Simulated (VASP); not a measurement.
Computed with revPBE GGA, VASP's PBE PAW potentials (set 64) (plane waves; VASP).

VASP ran on this input.

### KPOINTS
```
Automatic mesh
0
Gamma
8 8 8
0 0 0
```

**INCAR**
```
PREC=Accurate
LREAL=F   ! projection in real space or not
LCHARG=T
NEDOS=601
SYSTEM=SrTe
ISIF=2   ! forces and stress, cell fixed
LORBIT=11
EDIFF=1E-7
GGA=RE   ! revPBE
ENCUT=520
ALGO=Normal   ! blocked Davidson
LWAVE=F
NELM=100   ! most electronic steps
LMAXMIX=4   ! l cut-off of mixed one-centre charges
LASPH=T   ! aspherical one-centre terms
ISMEAR=-5   ! tetrahedra, Bloechl
```

File POSCAR:
```
SrTe
1
    0.0000000000     3.3984140017     3.3984140017
    3.3984140017     0.0000000000     3.3984140017
    3.3984140017     3.3984140017     0.0000000000
Sr Te
1 1
Direct
  0.0000000000   0.0000000000   0.0000000000
  0.5000000000   0.5000000000   0.5000000000
```

POTCAR, in this order: Sr_sv Te (PBE.64 set). Program: vasp_std.

Output of the run:

**OSZICAR**
```
       N       E                     dE             d eps       ncg     rms          rms(c)
DAV:   1     0.740543624758E+02    0.74054E+02   -0.68812E+03   696   0.114E+03
DAV:   2    -0.291990951087E+01   -0.76974E+02   -0.72180E+02   856   0.204E+02
DAV:   3    -0.764971310893E+01   -0.47298E+01   -0.47001E+01   980   0.465E+01
DAV:   4    -0.786235666189E+01   -0.21264E+00   -0.21243E+00  1100   0.891E+00
DAV:   5    -0.786524864183E+01   -0.28920E-02   -0.28918E-02   932   0.101E+00    0.131E+01
DAV:   6    -0.777200977719E+01    0.93239E-01   -0.22090E-01   892   0.284E+00    0.791E+00
DAV:   7    -0.779240375280E+01   -0.20394E-01   -0.26279E-01  1008   0.355E+00    0.107E+00
DAV:   8    -0.779473840048E+01   -0.23346E-02   -0.27163E-02   852   0.890E-01    0.286E-01
DAV:   9    -0.779520960337E+01   -0.47120E-03   -0.10115E-03   924   0.253E-01    0.100E-01
DAV:  10    -0.779569785760E+01   -0.48825E-03   -0.47474E-04   836   0.150E-01    0.205E-02
DAV:  11    -0.779575450895E+01   -0.56651E-04   -0.67041E-05   912   0.537E-02    0.236E-02
DAV:  12    -0.779576077645E+01   -0.62675E-05   -0.13410E-05   848   0.231E-02    0.146E-03
DAV:  13    -0.779576092761E+01   -0.15116E-06   -0.59025E-07   996   0.422E-03    0.147E-03
DAV:  14    -0.779576093709E+01   -0.94792E-08   -0.38898E-08   636   0.136E-03
   1 F= -.77957609E+01 E0= -.77957609E+01  d E =0.000000E+00
```

OUTCAR:
```
------------------------ aborting loop because EDIFF is reached ----------------------------------------
  FORCE on cell =-STRESS in cart. coord.  units (eV):
  Direction    XX          YY          ZZ          XY          YZ          ZX
  --------------------------------------------------------------------------------------
  Total        0.0013955      0.0013955      0.0013955      0.0000000     -0.0000000      0.0000000
  in kB        0.0284819      0.0284819      0.0284819      0.0000000     -0.0000000      0.0000000
  external PRESSURE =       0.0284819 kB  Pullay stress =       0.0000000 kB
  volume of cell :       78.50
      direct lattice vectors                 reciprocal lattice vectors
     0.000000000  3.398414002  3.398414002    -0.147127454  0.147127454  0.147127454
     3.398414002  0.000000000  3.398414002     0.147127454 -0.147127454  0.147127454
     3.398414002  3.398414002  0.000000000     0.147127454  0.147127454 -0.147127454
 POSITION                                       TOTAL-FORCE (eV/Angst)
 -----------------------------------------------------------------------------------
      0.00000      0.00000      0.00000         0.000000      0.000000      0.000000
      3.39841      3.39841      3.39841        -0.000000     -0.000000     -0.000000
 -----------------------------------------------------------------------------------
    total drift:                                0.000000      0.000000      0.000000
  FREE ENERGIE OF THE ION-ELECTRON SYSTEM (eV)
  ---------------------------------------------------
  free  energy   TOTEN  =        -7.7957609371 eV

  energy  without entropy=       -7.7957609371  energy(sigma->0) =       -7.79576094

 total charge

# of ion       s       p       d       tot
------------------------------------------
    1        2.008   5.789   0.168   7.965
    2        1.333   2.139   0.003   3.475
--------------------------------------------------
tot          3.341   7.928   0.172  11.440
```
(Selected blocks of OUTCAR.)

File OUTCAR:
```
 val. band max:        2.5076841024   @ k =   0.0000   0.0000   0.0000

 cond. band min:       4.4322142175   @ k =   0.5000   0.5000   0.0000


 Fermi energy:         2.5242719451

 k-point     1 :       0.0000    0.0000    0.0000
  band No.  band energies     occupation
      1     -32.3722      2.00000
      2     -14.3484      2.00000
      3     -14.3484      2.00000
      4     -14.3484      2.00000
      5      -7.2585      2.00000
      6       2.5077      2.00000
      7       2.5077      2.00000
      8       2.5077      2.00000
      9       5.2354      0.00000
     10       5.9002      0.00000
     11       5.9002      0.00000
     12       5.9002      0.00000

 k-point     2 :       0.1250    0.0000    0.0000
  band No.  band energies     occupation
      1     -32.3718      2.00000
      2     -14.3621      2.00000
      3     -14.3491      2.00000
      4     -14.3491      2.00000
      5      -7.1875      2.00000
      6       1.8955      2.00000
      7       2.3136      2.00000
      8       2.3136      2.00000
      9       5.6466      0.00000
     10       6.0932      0.00000
     11       6.0932      0.00000
     12       6.2258      0.00000

 k-point     3 :       0.2500    0.0000    0.0000
  band No.  band energies     occupation
      1     -32.3708      2.00000
      2     -14.3946      2.00000
      3     -14.3507      2.00000
      4     -14.3507      2.00000
      5      -7.0084      2.00000
      6       0.9146      2.00000
      7       1.9366      2.00000
      8       1.9366      2.00000
      9       5.8001      0.00000
     10       6.5846      0.00000
     11       6.5846      0.00000
     12       7.4758      0.00000

 k-point     4 :       0.3750    0.0000    0.0000
  band No.  band energies     occupation
      1     -32.3697      2.00000
      2     -14.4265      2.00000
      3     -14.3524      2.00000
      4     -14.3524      2.00000
      5      -6.8162      2.00000
      6       0.1810      2.00000
...
```

Unless said otherwise, spin-orbit coupling is left out, though it shifts the bands of the heavy elements here.

The compound is SrTe in the rock salt structure. It was relaxed first, which changed the volume by +6 %.
